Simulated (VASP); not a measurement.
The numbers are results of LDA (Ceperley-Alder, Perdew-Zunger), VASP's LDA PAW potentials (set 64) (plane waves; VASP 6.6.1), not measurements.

VASP input:

File KPOINTS:
```
Automatic
0
Gamma
11 11 11
```

### POSCAR
```
Cu2Se
1
    0.0000000000     2.8125172635     2.8125172635
    2.8125172635     0.0000000000     2.8125172635
    2.8125172635     2.8125172635     0.0000000000
Cu Se
2 1
Direct
  0.5000000000   0.5000000000   0.5000000000
  0.2500000000   0.2500000000   0.2500000000
  0.0000000000   0.0000000000   0.0000000000
```

INCAR:
```
# general
SYSTEM  = Cu2Se
PREC    = Accurate
ENCUT   = 400
LREAL   = .False.
LASPH   = .True.

# electronic loop
EDIFF   = 1E-7
NELM    = 100
ALGO    = Normal
LMAXMIX = 4

# smearing
ISMEAR  = -5

# ions
ISIF    = 2

# output
LWAVE   = .False.
LCHARG  = .True.
LORBIT  = 11
NEDOS   = 601

# other
LEFG    = .True.
```

POTCAR, in this order: Cu Se (LDA.64 set). Program: vasp_std.

### Question
What does the run give for the energy per atom (σ→0), band gap (on the k-mesh)?

### Answer

```yaml
energy per atom (σ→0): -4.490 eV/atom
band gap (on the k-mesh): none (metal, semimetal or under 0.01 eV)
```

File OSZICAR:
```
...
DAV:  13    -0.134711808130E+02    0.19851E-04   -0.10702E-05  3094   0.992E-02    0.214E-02
DAV:  14    -0.134711626629E+02    0.18150E-04   -0.13405E-05  3342   0.139E-01    0.391E-03
DAV:  15    -0.134711615969E+02    0.10660E-05   -0.26642E-06  3096   0.226E-02    0.678E-04
DAV:  16    -0.134711621399E+02   -0.54308E-06   -0.25487E-08  1112   0.464E-03    0.444E-04
DAV:  17    -0.134711619901E+02    0.14984E-06   -0.15521E-08  1084   0.525E-03    0.187E-04
DAV:  18    -0.134711623313E+02   -0.34120E-06   -0.65305E-09  1086   0.344E-03    0.491E-05
DAV:  19    -0.134711622968E+02    0.34537E-07   -0.45135E-09  1074   0.111E-03
   1 F= -.13471162E+02 E0= -.13471162E+02  d E =0.000000E+00
```

The structure comes from a computed database's Cu2Se entry (F-43m); how it stands against other phases isn't given here. It was relaxed first, which changed the volume by -8 %.
